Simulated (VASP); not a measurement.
VASP runs on CuInS₂ (space group I-42d) share one base input (PBE GGA, plane waves, VASP's PBE PAW potentials (set 64)) and change the settings named in each case.

### INCAR
```
SYSTEM = CuInS2
PREC = Accurate; ENCUT = 300; LREAL = F
LASPH = T
EDIFF = 1E-6; NELM = 100; ALGO = Normal
LMAXMIX = 4
ISMEAR = -1; SIGMA = 0.02
GGA = PE
ISIF = 2
LWAVE = F; LCHARG = F
```

File KPOINTS:
```
Automatic mesh
0
Gamma
5 5 5
0 0 0
```

### POSCAR
```
CuInS2
5.4514740
 -0.4959568733   0.4959568733   1.0000000000
  0.4959568733  -0.4959568733   1.0000000000
  0.4959568733   0.4959568733  -1.0000000000
In Cu S
2 2 4
direct
  0.5000000000   0.5000000000   0.0000000000
  0.2500000000   0.7500000000   0.5000000000
  0.0000000000   0.0000000000   0.0000000000
  0.7500000000   0.2500000000   0.5000000000
  0.8750000000   0.8950000000   0.5200000000
  0.1050000000   0.6250000000   0.9800000000
  0.3750000000   0.3550000000   0.4800000000
  0.6450000000   0.1250000000   0.0200000000
```

POTCAR, in this order: In_d Cu S (PBE.64 set). Program: vasp_std.

| change | E(σ→0) (eV/atom) | pressure (GPa) | largest force (eV/Å) |
|---|---|---|---|
| base run | -4.0664 | 7.56 | 0.795 |
| GGA removed, POTCAR In_d Cu S (LDA.64 set) | -4.8250 | 1.07 | 0.832 |
| GGA_COMPAT = .FALSE., LNONCOLLINEAR = .TRUE., LSORBIT = .TRUE., MAGMOM = 0.0 0.0 0.0 0.0 0.0 0.0 0.0 0.0 0.0 0.0 0.0 0.0 0.0 0.0 0.0 0.0 0.0 0.0 0.0 0.0 0.0 0.0 0.0 0.0, program vasp_ncl | -4.0768 | 7.66 | 0.790 |
| KPOINTS 1×1×1 Γ-centred mesh | -3.8351 | 8.30 | 0.471 |
| LDAU = .TRUE., LDAUJ = 0 0 0, LDAUL = -1 2 -1, LDAUTYPE = 2, LDAUU = 0 8.0 0 | -3.5268 | … | … |

Q: What belongs in the gaps?

A: 
- LDAU = .TRUE., LDAUJ = 0 0 0, LDAUL = -1 2 -1, LDAUTYPE = 2, LDAUU = 0 8.0 0, pressure (GPa): 7.91
- LDAU = .TRUE., LDAUJ = 0 0 0, LDAUL = -1 2 -1, LDAUTYPE = 2, LDAUU = 0 8.0 0, largest force (eV/Å): 0.650

Energies of different potentials or functionals have different zeros.  Unless said otherwise, spin-orbit coupling is left out, though it shifts the bands of the heavy elements here. At 300 eV the pressure can carry a Pulay error.

Left out are runs that ran out of time, are held back, or changed the cell or the kind of run, fixed moments of cells without a moment, rows past the twelfth, gaps on odd meshes, pressures of charged cells and columns that move by less than the noise.

The structure is a typed CuInS2 crystal. The cell was not relaxed at this level, forces remain on its atoms, its lattice was scaled by up to 2.5 %.
